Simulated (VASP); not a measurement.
# Y3PbC (Pm-3m) in VASP: notebook

Runs on Y3PbC. Level: r2SCAN. Tasks: single point.

Program: VASP 6.6.1. These are calculated values, not measurements. Logs are shortened: lines on timing, memory, paths and dates and some standing lists are left out, and cuts for length are marked.

## Step 1: The cell of the first run

It takes space group Pm-3m (No. 221, cubic). Conventional cell: a = 4.877 Å, b = 4.877 Å, c = 4.877 Å, α = 90.00°, β = 90.00°, γ = 90.00°. Within 4.5 Å of Pb (site symmetry m-3m) lie 12 Y at 3.45 Å and 8 C at 4.22 Å. C (site symmetry m-3m) has 6 Y at 2.44 Å within 3.2 Å. Within 3.2 Å of Y (site symmetry 4/mmm) lie 2 C at 2.44 Å.

## Step 2: Single point, r2SCAN

Contents of POSCAR:

```
Y3PbC
1.0
    4.8770459869      0.0000000000      0.0000000000
    0.0000000000      4.8770459869      0.0000000000
    0.0000000000      0.0000000000      4.8770459869
Pb C Y
1 1 3
Direct
    0.0000000000      0.0000000000      0.0000000000
    0.5000000000      0.5000000000      0.5000000000
    0.5000000000      0.5000000000      0.0000000000
    0.0000000000      0.5000000000      0.5000000000
    0.5000000000      0.0000000000      0.5000000000
```

Contents of INCAR.step1:

```
ALGO = Normal
EDIFF = 1E-4
ENCUT = 520
GGA = PE
ISMEAR = 1
LASPH = True
LCHARG = False
LREAL = False
LWAVE = True
NBANDS = 34
NELM = 80
PREC = Accurate
SIGMA = 0.1
```

Contents of INCAR.step2:

```
ALGO = Normal
EDIFF = 1E-6
ENCUT = 520
ISIF = 2
ISMEAR = 1
ISTART = 1
LASPH = True
LCHARG = False
LMIXTAU = True
LREAL = False
LWAVE = False
METAGGA = R2SCAN
NBANDS = 34
NELM = 80
PREC = Accurate
SIGMA = 0.1
```

Contents of KPOINTS:

```
k-points
0
Gamma
  5 5 5
```

Potentials or basis: VASP PAW PBE potentials, release 64 (Pb_d, C, Y_sv).

Run with:

```console
cat potpaw_PBE.64/Pb_d/POTCAR potpaw_PBE.64/C/POTCAR potpaw_PBE.64/Y_sv/POTCAR > POTCAR
cp INCAR.step1 INCAR
mpirun -np 1 vasp_std > vasp.out
cp INCAR.step2 INCAR
mpirun -np 1 vasp_std > vasp.out
```

OUTCAR:

```text
EDIFF = 1E-6
   ENCUT = 520
   ISIF = 2
   ISMEAR = 1
   ISTART = 1
   LASPH = True
   LREAL = False
   METAGGA = R2SCAN
   NELM = 80
   PREC = Accurate

 ion  position               nearest neighbor table
   1  0.000  0.000  0.000-   3 3.45   4 3.45   5 3.45   4 3.45   5 3.45   3 3.45   4 3.45   4 3.45
                             3 3.45   5 3.45   5 3.45   3 3.45
   2  0.500  0.500  0.500-   3 2.44   4 2.44   5 2.44   3 2.44   5 2.44   4 2.44
   3  0.500  0.500  0.000-   2 2.44   2 2.44   4 3.45   5 3.45   1 3.45   4 3.45   5 3.45   1 3.45
                             5 3.45   5 3.45   1 3.45   4 3.45   4 3.45   1 3.45
   4  0.000  0.500  0.500-   2 2.44   2 2.44   3 3.45   5 3.45   1 3.45   3 3.45   1 3.45   5 3.45
                             1 3.45   1 3.45   3 3.45   5 3.45   3 3.45   5 3.45
   5  0.500  0.000  0.500-   2 2.44   2 2.44   3 3.45   4 3.45   1 3.45   3 3.45   1 3.45   3 3.45
                             4 3.45   3 3.45   1 3.45   4 3.45   1 3.45   4 3.45

  LATTYP: Found a simple cubic cell.
 ALAT       =     4.8770459869

  Lattice vectors:

 A1 = (   4.8770459869,   0.0000000000,   0.0000000000)
 A2 = (   0.0000000000,   4.8770459869,   0.0000000000)
 A3 = (   0.0000000000,   0.0000000000,   4.8770459869)

Analysis of symmetry for initial positions (statically):
=====================================================================
 Subroutine PRICEL returns:
 Original cell was already a primitive cell.

 Routine SETGRP: Setting up the symmetry group for a
 simple cubic supercell.

 Subroutine GETGRP returns: Found 48 space group operations
 (whereof 48 operations were pure point group operations)
 out of a pool of 48 trial point group operations.

The static configuration has the point symmetry O_h .

Analysis of symmetry for dynamics (positions and initial velocities):
=====================================================================
 Subroutine PRICEL returns:
 Original cell was already a primitive cell.

 Routine SETGRP: Setting up the symmetry group for a
 simple cubic supercell.

 Subroutine GETGRP returns: Found 48 space group operations
 (whereof 48 operations were pure point group operations)
 out of a pool of 48 trial point group operations.

The dynamic configuration has the point symmetry O_h .

 Subroutine INISYM returns: Found 48 space group operations
 (whereof 48 operations are pure point group operations),
 and found     1 'primitive' translations

----------------------------------------------------------------------------------------

                                     Primitive cell

  volume of cell :     116.0034

  direct lattice vectors                    reciprocal lattice vectors
     4.877045987  0.000000000  0.000000000     0.205042151  0.000000000  0.000000000
     0.000000000  4.877045987  0.000000000     0.000000000  0.205042151  0.000000000
     0.000000000  0.000000000  4.877045987     0.000000000  0.000000000  0.205042151

  length of vectors
     4.877045987  4.877045987  4.877045987     0.205042151  0.205042151  0.205042151

  position of ions in fractional coordinates (direct lattice)
     0.000000000  0.000000000  0.000000000
     0.500000000  0.500000000  0.500000000
     0.500000000  0.500000000  0.000000000
     0.000000000  0.500000000  0.500000000
     0.500000000  0.000000000  0.500000000

  ion indices of the primitive-cell ions
   primitive index   ion index
                 1           1
                 2           2
                 3           3
                 4           4
                 5           5

----------------------------------------------------------------------------------------

 KPOINTS: k-points

Automatic generation of k-mesh.
 Grid dimensions read from file:
 generate k-points for:    5    5    5

 Generating k-lattice:

  Cartesian coordinates                     Fractional coordinates (reciprocal lattice)
     0.041008430  0.000000000  0.000000000     0.200000000  0.000000000  0.000000000
     0.000000000  0.041008430  0.000000000     0.000000000  0.200000000  0.000000000
     0.000000000  0.000000000  0.041008430     0.000000000  0.000000000  0.200000000

  Length of vectors
     0.041008430  0.041008430  0.041008430

  Shift w.r.t. Gamma in fractional coordinates (k-lattice)
     0.000000000  0.000000000  0.000000000

 Subroutine IBZKPT returns following result:
 ===========================================

 Found     10 irreducible k-points:

 Following reciprocal coordinates:
            Coordinates               Weight
  0.000000  0.000000  0.000000      1.000000
  0.200000  0.000000  0.000000      6.000000
  0.400000  0.000000  0.000000      6.000000
  0.200000  0.200000  0.000000     12.000000
  0.400000  0.200000  0.000000     24.000000
  0.400000  0.400000  0.000000     12.000000
  0.200000  0.200000  0.200000      8.000000
  0.400000  0.200000  0.200000     24.000000
  0.400000  0.400000  0.200000     24.000000
  0.400000  0.400000  0.400000      8.000000
   k-points           NKPTS =     10   k-points in BZ     NKDIM =     10   number of bands    NBANDS=     34
   number of dos      NEDOS =    301   number of ions     NIONS =      5
   total plane-waves  NPLWV =  46656
   dimension x,y,z NGX =    36 NGY =   36 NGZ =   36
   dimension x,y,z NGXF=    72 NGYF=   72 NGZF=   72
   ions per type =               1   1   3
   NGX,Y,Z   is equivalent  to a cutoff of  12.27, 12.27, 12.27 a.u.
   NGXF,Y,Z  is equivalent  to a cutoff of  24.54, 24.54, 24.54 a.u.
 SYSTEM =  unknown system
   PREC   = accura    normal or accurate (medium, high low for compatibility)
   ISTART =      1    job   : 0-new  1-cont  2-samecut
   ICHARG =      0    charge: 1-file 2-atom 10-const
   ISPIN  =      1    spin polarized calculation?
   LNONCOLLINEAR =      F non collinear calculations
   LSORBIT =      F    spin-orbit coupling
   LASPH  =      T    aspherical Exc in radial PAW
   ENCUT  =  520.0 eV  38.22 Ry    6.18 a.u.   9.07  9.07  9.07*2*pi/ulx,y,z
   NELM   =     80;   NELMIN=  2; NELMDL=  0     # of ELM steps
   EDIFF  = 0.1E-05   stopping-criterion for ELM
   LREAL  =      F    real-space projection
   EDIFFG = 0.1E-04   stopping-criterion for IOM
   NSW    =      0    number of steps for IOM
   IBRION =     -1    ionic relax: 0-MD 1-quasi-New 2-CG
   NFREE  =      0    steps in history (QN), initial steepest desc. (CG)
   ISIF   =      2    stress and relaxation
   ISYM   =      2    0-nonsym 1-usesym 2-fastsym
   POTIM  = 0.5000    time-step for ionic-motion
   TEBEG  =    0.0;   TEEND  =   0.0 temperature during run
   PSTRESS=    0.0 pullay stress
   NELECT =      51.0000    total number of electrons
   NUPDOWN=      -1.0000    fix difference up-down
   EMIN   =  10.00;   EMAX   =-10.00  energy-range for DOS
   EFERMI =   0.00;   METHOD = LEGACY
   ISMEAR =     1;   SIGMA  =   0.10  broadening in eV -4-tet -1-fermi 0-gaus
   EFERMI_NEDOS =   21; number of points for ismear=-14 and -15
   IALGO  =     38    algorithm
   IMIX   =      4    mixing-type and parameters
     AMIX     =   0.40;   BMIX     =  1.00
     AMIX_MAG =   1.60;   BMIX_MAG =  1.00
  volume/ion in A,a.u.               =      23.20       156.57
  Fermi-wavevector in a.u.,A,eV,Ry     =   1.244824  2.352377 21.083417  1.549587
  Thomas-Fermi vector in A             =   2.379074
   LORBIT       =      0    0 simple, 1 ext, 2 COOP (PROOUT), +10 PAW based schemes
   METAGGA = R2SCAN    functional components
   LHFCALC =     F    Hartree Fock is set to
   AEXX    =    0.0000 exact exchange contribution
   IVDW    =     0    specifies the selected vdW correction
   LEPSILON=     F    determine dielectric tensor
   LRPA    =     F    only Hartree local field effects (RPA)
 non-spin polarized calculation
 Methfessel and Paxton  Order N= 1 SIGMA  =   0.10
  energy-cutoff  :      520.00
  volume of cell :      116.00
 maximum number of plane-waves:      3143
   NGX = 19   NGY = 19   NGZ = 19

 number of electron      50.9999999 magnetization

 Free energy of the ion-electron system (eV)
  ---------------------------------------------------
  ext. energy  EPLUGINS =         0.00000000
  ---------------------------------------------------
  free energy    TOTEN  =      -130.75477853 eV

  energy without entropy =     -130.75141723  energy(sigma->0) =     -130.75365810

 E-fermi :   5.5956     XC(G=0): -11.0711

 val. band max:        5.5889483729   @ k =   0.2000   0.2000   0.2000
 cond. band min:       5.8249777719   @ k =   0.4000   0.2000   0.0000
 fundamental gap:      0.2360293990
 Fermi energy:         5.5955902093

 k-point     1 :       0.0000    0.0000    0.0000
  band No.  band energies     occupation
      1     -38.7304      2.00000
      2     -38.6131      2.00000
      3     -38.6131      2.00000
      4     -18.3811      2.00000
      5     -18.3811      2.00000
      6     -18.3811      2.00000
[... 26 lines left out ...]
     33       8.5712      0.00000
     34       8.5712      0.00000

 k-point     2 :       0.2000    0.0000    0.0000
  band No.  band energies     occupation
      1     -38.7205      2.00000
      2     -38.6229      2.00000
      3     -38.6130      2.00000
      4     -18.3510      2.00000
      5     -18.3510      2.00000
      6     -18.3424      2.00000
[... 26 lines left out ...]
     33       9.0214      0.00000
     34       9.0214      0.00000

 k-point     3 :       0.4000    0.0000    0.0000
  band No.  band energies     occupation
      1     -38.6976      2.00000
      2     -38.6457      2.00000
      3     -38.6128      2.00000
      4     -18.2863      2.00000
      5     -18.2863      2.00000
      6     -18.2455      2.00000
[... 26 lines left out ...]
     33       8.8318      0.00000
     34       9.7329      0.00000
[... 186 lines left out ...]
 k-point     9 :       0.4000    0.4000    0.2000
  band No.  band energies     occupation
      1     -38.6675      2.00000
      2     -38.6478      2.00000
      3     -38.6395      2.00000
      4     -18.4503      2.00000
      5     -18.3676      2.00000
      6     -18.2820      2.00000
[... 26 lines left out ...]
     33       8.7677      0.00000
     34       9.2226      0.00000

 k-point    10 :       0.4000    0.4000    0.4000
  band No.  band energies     occupation
      1     -38.6589      2.00000
      2     -38.6476      2.00000
      3     -38.6476      2.00000
      4     -18.5718      2.00000
      5     -18.3699      2.00000
      6     -18.3638      2.00000
[... 26 lines left out ...]
     33       9.1333      0.00000
     34       9.1333      0.00000

------------------------ aborting loop because EDIFF is reached ----------------------------------------

  FORCE on cell =-STRESS in cart. coord.  units (eV):
  Direction    XX          YY          ZZ          XY          YZ          ZX
  --------------------------------------------------------------------------------------
  -------------------------------------------------------------------------------------
  Total        1.2278317      1.2278317      1.2278317     -0.0000000     -0.0000000      0.0000000
  in kB       16.9581658     16.9581658     16.9581658     -0.0000000     -0.0000000      0.0000000
  external PRESSURE =      16.9581658 kB  Pullay stress =       0.0000000 kB

 VOLUME and BASIS-vectors are now :
 -----------------------------------------------------------------------------
  energy-cutoff  :      520.00
  volume of cell :      116.00
      direct lattice vectors                 reciprocal lattice vectors
     4.877045987  0.000000000  0.000000000     0.205042151  0.000000000  0.000000000
     0.000000000  4.877045987  0.000000000     0.000000000  0.205042151  0.000000000
     0.000000000  0.000000000  4.877045987     0.000000000  0.000000000  0.205042151

 POSITION                                       TOTAL-FORCE (eV/Angst)
 -----------------------------------------------------------------------------------
      0.00000      0.00000      0.00000         0.000000      0.000000      0.000000
      2.43852      2.43852      2.43852         0.000000      0.000000      0.000000
      2.43852      2.43852      0.00000         0.000000      0.000000      0.000000
      0.00000      2.43852      2.43852         0.000000      0.000000      0.000000
      2.43852      0.00000      2.43852         0.000000      0.000000      0.000000
 -----------------------------------------------------------------------------------
    total drift:                                0.000000      0.000000      0.000000

  FREE ENERGIE OF THE ION-ELECTRON SYSTEM (eV)
  ---------------------------------------------------
  free  energy   TOTEN  =      -130.7547785279 eV

  energy  without entropy=     -130.7514172347  energy(sigma->0) =     -130.75365810
```

Wall time 86 s (1 thread of Intel Xeon 6975P-C (Granite Rapids), shared host); peak memory 0.24 GiB.

What came out:

| Quantity | Value |
| --- | --- |
| Free energy | -130.7548 eV |
| Pressure | 1.7 GPa |
| Band gap on the k mesh | zero (an odd number of electrons rules out a gap without spin polarisation) |

Levels at points of the mesh, in eV from the Fermi level:
```
           k point  band 23  band 24  band 25  band 26  band 27  band 28  band 29  band 30
(0.00, 0.00, 0.00)    -1.21    -1.21    -0.63    -0.63    -0.63     0.32     0.32     0.32
```

Caveat: the PAW data sets were made with another functional, which shifts forces and pressure a little; spin-orbit coupling is left out, which moves the levels of the heavy elements.

## Step 3: Single point, r2SCAN

This run uses another cell than the first one, of 23.67 Å³/atom.

POSCAR: that of step 2 with these lines changed.

```diff
@@ -2,5 +2,5 @@
 1.0
-    4.8770459869      0.0000000000      0.0000000000
-    0.0000000000      4.8770459869      0.0000000000
-    0.0000000000      0.0000000000      4.8770459869
+    4.9100000000      0.0000000000      0.0000000000
+    0.0000000000      4.9100000000      0.0000000000
+    0.0000000000      0.0000000000      4.9100000000
 Pb C Y
```

Contents of INCAR.step1:

```
SYSTEM = Y3PbC
  PREC = Accurate
  ENCUT = 520
  ISMEAR = 1
  SIGMA = 0.1
  LREAL = .False.
  LASPH = .True.
  NELM = 60
  NBANDS = 34
  GGA = PE
  ALGO = Normal
  EDIFF = 1E-4
  LWAVE = .True.
  LCHARG = .False.
```

Contents of INCAR.step2:

```
SYSTEM = Y3PbC
  PREC = Accurate
  ENCUT = 520
  EDIFF = 1E-6
  ISMEAR = 1
  SIGMA = 0.1
  LREAL = .False.
  LASPH = .True.
  NELM = 60
  ALGO = Normal
  ISIF = 2
  LWAVE = .False.
  LCHARG = .True.
  METAGGA = R2SCAN
  LMIXTAU = .True.
  LELF = .True.
  LVHAR = .True.
  NBANDS = 34
  ISTART = 1
```

Contents of KPOINTS:

```
Automatic mesh
0
Gamma
  5 5 5
  0 0 0
```

Potentials or basis: VASP PAW PBE potentials, release 64 (Pb_d, C, Y_sv).

Run with:

```console
cat potpaw_PBE.64/Pb_d/POTCAR potpaw_PBE.64/C/POTCAR potpaw_PBE.64/Y_sv/POTCAR > POTCAR
cp INCAR.step1 INCAR
mpirun -np 1 vasp_std > vasp.out
cp INCAR.step2 INCAR
mpirun -np 1 vasp_std > vasp.out
```

Run time: 2 min. Hardware: 1 thread of Intel Xeon 6975P-C (Granite Rapids), shared host; peak memory 0.29 GiB.

Results (log left out):

- Free energy: -130.7676 eV
- Pressure: 0.0 GPa
- Band gap on the k mesh: zero (an odd number of electrons rules out a gap without spin polarisation)

Levels at points of the mesh, in eV from the Fermi level:
```csv
k point,band 22,band 23,band 24,band 25,band 26,band 27,band 28,band 29
"(0.00, 0.00, 0.00)",-1.52,-1.19,-1.19,-0.61,-0.61,-0.61,0.31,0.31
```

Caveat: the PAW data sets were made with another functional, which shifts forces and pressure a little; spin-orbit coupling is left out, which moves the levels of the heavy elements.

(Part 1 of 2 ends here.)

The gap in the log of VASP goes by the Fermi energy; the results here count the filled bands.